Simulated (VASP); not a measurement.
FeAl (CsCl type): the formation energy from VASP (plane waves, PAW) at several levels of theory. FeAl was run without spin polarisation; a ferromagnetic state, which density functionals tend to favour here, was not tried and would make the values more negative where it lies lower. The references are the elements' solids at the same level (fcc Al and ferromagnetic bcc Fe), so the gap between the two rows also holds the magnetic energy of iron; no temperature or zero-point terms are added.

```tsv
level	formation energy (eV/atom)
PBEsol	-0.346
r2SCAN	-0.095
```

The cell of the PBEsol run:

```cif
data_AlFe
_chemical_formula_sum 'Al1 Fe1'
_space_group_name_H-M_alt 'Pm-3m'
_space_group_IT_number 221
_space_group_name_Hall '-P 4 2 3'
_cell_length_a 2.83983
_cell_length_b 2.83983
_cell_length_c 2.83983
_cell_angle_alpha 90.000
_cell_angle_beta 90.000
_cell_angle_gamma 90.000
loop_
_atom_site_label
_atom_site_type_symbol
_atom_site_symmetry_multiplicity
_atom_site_Wyckoff_symbol
_atom_site_fract_x
_atom_site_fract_y
_atom_site_fract_z
_atom_site_occupancy
Al1 Al 1 b 0.50000 0.50000 0.50000 1
Fe1 Fe 1 a 0.00000 0.00000 0.00000 1
```

Only levels that ran to the end are used. Left out are those held back, those with too coarse a band path, GW runs whose mesh misses a band edge, hybrids' fits of cells that aren't cubic and levels without matching references; a question may draw on a part of the rest.
